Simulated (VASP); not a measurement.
Here is the system:

```
CELL_PARAMETERS angstrom
      1.89525    -3.28267     0.00000
      1.89525     3.28267     0.00000
      0.00000     0.00000     6.41855
ATOMIC_POSITIONS crystal
  Zr 0.00000 0.00000 0.00000
  Se 0.33333 0.66667 0.24464
  Se 0.66667 0.33333 0.75536
```

All values below come from MS2 meta-GGA, VASP's PBE PAW potentials (set 64) (plane waves; VASP). Numerical set-up: 520 eV cut-off, 8×8×4 Γ-centred mesh, tetrahedra with Blöchl corrections, potentials Zr_sv Se.

The cores are frozen, which limits the accuracy of field gradients.

Problem. Give the principal components of the electric field gradient (V/Å²) and the asymmetry η at each nucleus.

Solution. 
| atom | Vxx | Vyy | Vzz | η |
|---|---|---|---|---|
| Zr1 | 13.0 | 13.0 | -26.0 | 0.00 |
| Se2 | 0.6 | 0.6 | -1.1 | 0.00 |
| Se3 | 0.6 | 0.6 | -1.1 | 0.00 |

The compound is ZrSe2 in the 1T layered structure. It was relaxed first, which changed the volume by +6 %.
